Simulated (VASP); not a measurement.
A 63-atom supercell of GaAs (zinc blende) holds As vacancy in charge state +2. It is relaxed twice, with the total moment held at 1 and at 3 μB. Computed with PBE GGA, VASP's PBE PAW potentials (set 64) (plane waves; VASP 6.6.1). Numerical set-up: PREC = Normal, LREAL = Auto, ISYM = 0, NELECT = 249.0, EDIFF = 1E-5, 400 eV cut-off, 1×1×1 Γ-centred mesh, Gaussian smearing of 0.050 eV, potentials Ga As.

The cell is charged, with a uniform compensating background. The supercell is sampled at Γ alone, which is coarse: total energies, pressure and levels can be off, energies of defects by several tenths of an eV.

Which spin state lies lower, and by how much?

The state with 1 μB lies lower, by 0.51 eV.

In the 1 μB state the hole lies in the valence band, spread over the cell, and not in a level localised at the vacancy. The 0.51 eV is thus mostly the cost of lifting an electron from the valence band to a higher level with its spin flipped, not an exchange splitting of a localised defect level.
